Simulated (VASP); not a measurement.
Input:

```yaml
crystal:
  lattice:
    - [0.05451, 2.72557, 2.72557]
    - [2.78009, 0.00000, 2.78009]
    - [2.72557, 2.72557, 0.05451]
  atoms:
    - { symbol: Si, position: [0.24500, 0.25500, 0.24500] }
    - { symbol: Si, position: [0.75500, 0.74500, 0.75500] }
    - { symbol: Ni, position: [0.00000, 0.00000, 0.00000] }
```

Calculation: PBE GGA, VASP's PBE PAW potentials (set 64) (plane waves; VASP 6.6.1). Settings: 480 eV cut-off, 10×10×10 Γ-centred mesh, first-order Methfessel-Paxton smearing of 0.10 eV, potentials Si Ni.

Problem. Give the stress tensor in GPa (positive for a compressed cell).

Solution. 
```
-0.33   0.00  -2.75
 0.00  -0.73   0.00
-2.75   0.00  -0.33
```
The pressure is its mean diagonal, -0.46 GPa.

The compound is NiSi2 in the fluorite structure. This cell was strained or had an atom moved on purpose. Symmetry was kept, so distortions that lower it aren't found. The run is not spin-polarised, so no magnetic state was tried.
